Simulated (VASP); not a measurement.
Data:

```
CELL_PARAMETERS angstrom
      3.30084     0.00000     0.00000
     -1.65042     2.85861     0.00000
      0.00000     0.00000     3.86250
ATOMIC_POSITIONS crystal
  Y  0.00000 0.00000 0.00000
  B  0.33333 0.66667 0.50000
  B  0.66667 0.33333 0.50000
```

These are PBEsol GGA, VASP's PBE PAW potentials (set 64) (plane waves; VASP 6.6.1) values and carry that method's errors. Settings: 400 eV cut-off, 8×8×6 Γ-centred mesh, Fermi-Dirac smearing of 0.10 eV, potentials Y_sv B.

At this cut-off the stress carries a Pulay error, which pulls relaxed volumes low.

**Question.** Give the stress tensor in GPa (positive for a compressed cell).

**Answer.** 
```
-4.51   0.00   0.00
 0.00  -4.51   0.00
 0.00   0.00  -4.51
```
The pressure is its mean diagonal, -4.51 GPa.

The structure comes from a computed database's YB2 entry (P6/mmm); how it stands against other phases isn't given here. The cell was not relaxed at this level. The electron count is odd and the run is not spin-polarised, which forces a metal.
